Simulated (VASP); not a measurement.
A periodic (110) film of C (diamond), as a bulk cell without vacuum, under uniaxial in-plane strain along [001]. The other in-plane axis is held fixed, normal axis and ions relaxed with LDA. Gaps from LDA in VASP (PAW), over mesh and path in the film cell's folded zone.

```tsv
strain (%)	gap (eV)
-1	3.909
+1	3.998
```

Problem. Take the line through the two rows and predict the gap at -2 %.

Solution. The slope is 0.045 eV per cent, which gives 3.954 + (0.045)(-2) = 3.86 eV. The run gave 3.64 eV, -0.22 eV from the line, so the dependence isn't linear over this range; another valley or band may have taken over.

The compound is C in the diamond structure.
